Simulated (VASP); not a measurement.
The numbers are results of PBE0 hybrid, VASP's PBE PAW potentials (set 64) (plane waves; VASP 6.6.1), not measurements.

VASP ran on this input.

### KPOINTS
```
Automatic
0
G
  5 5 5
0 0 0
```

### POSCAR
```
PbF2
1
    0.0000000000     2.9307370000     2.9307370000
    2.9307370000     0.0000000000     2.9307370000
    2.9307370000     2.9307370000     0.0000000000
Pb F
1 2
Direct
  0.0000000000   0.0000000000   0.0000000000
  0.7500000000   0.7500000000   0.7500000000
  0.2500000000   0.2500000000   0.2500000000
```

**INCAR**
```
SYSTEM = PbF2
PREC = Accurate
ENCUT = 460
EDIFF = 1E-6
NELM = 100
ALGO = Normal
LREAL = .FALSE.
LASPH = .TRUE.
ISMEAR = 0
SIGMA = 0.01
GGA = PE
AEXX = 0.25
HFRCUT = -1
LHFCALC = .TRUE.
PRECFOCK = Fast
ISYM = 3
LMAXMIX = 4
LWAVE = .FALSE.
LCHARG = .FALSE.
ISIF = 2
```

POTCAR, in this order: Pb_d F (PBE.64 set). Program: vasp_std.

Output of the run:

File OSZICAR:
```
       N       E                     dE             d eps       ncg     rms          rms(c)
DAV:   1    -0.235423011799E+04   -0.23542E+04   -0.14740E+04   360   0.172E+03
DAV:   2    -0.264384908447E+04   -0.28962E+03   -0.28106E+03   428   0.455E+02
DAV:   3    -0.266695071827E+04   -0.23102E+02   -0.22976E+02   392   0.145E+02
DAV:   4    -0.266762977838E+04   -0.67906E+00   -0.67858E+00   392   0.275E+01
DAV:   5    -0.213605985759E+02    0.26463E+04   -0.10363E+01   394   0.571E+01    0.882E+00
DAV:   6    -0.187737758808E+02    0.25868E+01   -0.92059E+00   466   0.290E+01    0.235E+00
DAV:   7    -0.190714848210E+02   -0.29771E+00   -0.17533E+00   378   0.955E+00    0.274E+00
DAV:   8    -0.190211540877E+02    0.50331E-01   -0.10333E-01   376   0.322E+00    0.130E+00
DAV:   9    -0.190139809474E+02    0.71731E-02   -0.67714E-02   372   0.230E+00    0.476E-01
DAV:  10    -0.190142306764E+02   -0.24973E-03   -0.21495E-03   428   0.564E-01    0.277E-01
DAV:  11    -0.190140766137E+02    0.15406E-03   -0.17732E-03   412   0.397E-01    0.184E-01
DAV:  12    -0.190145130277E+02   -0.43641E-03   -0.64956E-04   362   0.221E-01    0.126E-01
DAV:  13    -0.190147838462E+02   -0.27082E-03   -0.11053E-04   364   0.122E-01    0.749E-02
DAV:  14    -0.190149395650E+02   -0.15572E-03   -0.50425E-05   370   0.814E-02    0.439E-02
DAV:  15    -0.190150242098E+02   -0.84645E-04   -0.19747E-05   364   0.470E-02    0.274E-02
DAV:  16    -0.190150685690E+02   -0.44359E-04   -0.99239E-06   368   0.297E-02    0.178E-02
DAV:  17    -0.190150915013E+02   -0.22932E-04   -0.45958E-06   364   0.192E-02    0.116E-02
DAV:  18    -0.190151031331E+02   -0.11632E-04   -0.21050E-06   346   0.128E-02    0.756E-03
DAV:  19    -0.190151089726E+02   -0.58395E-05   -0.10517E-06   316   0.888E-03    0.494E-03
DAV:  20    -0.190151118917E+02   -0.29192E-05   -0.53563E-07   288   0.615E-03    0.326E-03
DAV:  21    -0.190151133473E+02   -0.14556E-05   -0.26999E-07   276   0.423E-03    0.217E-03
DAV:  22    -0.190151140722E+02   -0.72487E-06   -0.13318E-07   278   0.294E-03
   1 F= -.19015114E+02 E0= -.19015114E+02  d E =-.122568E-19
```

### OUTCAR
```
------------------------ aborting loop because EDIFF is reached ----------------------------------------
  FORCE on cell =-STRESS in cart. coord.  units (eV):
  Direction    XX          YY          ZZ          XY          YZ          ZX
  --------------------------------------------------------------------------------------
  Total        0.7524595      0.7524595      0.7524595     -0.0000000      0.0000000     -0.0000000
  in kB       23.9460094     23.9460094     23.9460094     -0.0000000      0.0000000     -0.0000000
  external PRESSURE =      23.9460094 kB  Pullay stress =       0.0000000 kB
  volume of cell :       50.35
      direct lattice vectors                 reciprocal lattice vectors
     0.000000000  2.930737000  2.930737000    -0.170605551  0.170605551  0.170605551
     2.930737000  0.000000000  2.930737000     0.170605551 -0.170605551  0.170605551
     2.930737000  2.930737000  0.000000000     0.170605551  0.170605551 -0.170605551
 POSITION                                       TOTAL-FORCE (eV/Angst)
 -----------------------------------------------------------------------------------
      0.00000      0.00000      0.00000        -0.000000      0.000000      0.000000
      4.39611      4.39611      4.39611        -0.000000     -0.000000      0.000000
      1.46537      1.46537      1.46537         0.000000      0.000000     -0.000000
 -----------------------------------------------------------------------------------
    total drift:                                0.000000     -0.000000     -0.000000
  FREE ENERGIE OF THE ION-ELECTRON SYSTEM (eV)
  ---------------------------------------------------
  free  energy   TOTEN  =       -19.0151140722 eV

  energy  without entropy=      -19.0151140722  energy(sigma->0) =      -19.01511407

  exchange ACFDT corr.  =         0.00000000  see jH, gK, PRB 81, 115126
```
(Selected blocks of OUTCAR.)

At this cut-off the stress carries a Pulay error, which pulls relaxed volumes low.

The structure is the cubic fluorite phase from a computed database's PbF2 entry, with its cell scaled, so the pressure reflects the chosen volume; how it stands against other phases isn't given here. The cell was not relaxed at this level. The run is one of a series of settings (ENCUT = 460 against the base run), some of them coarse on purpose.
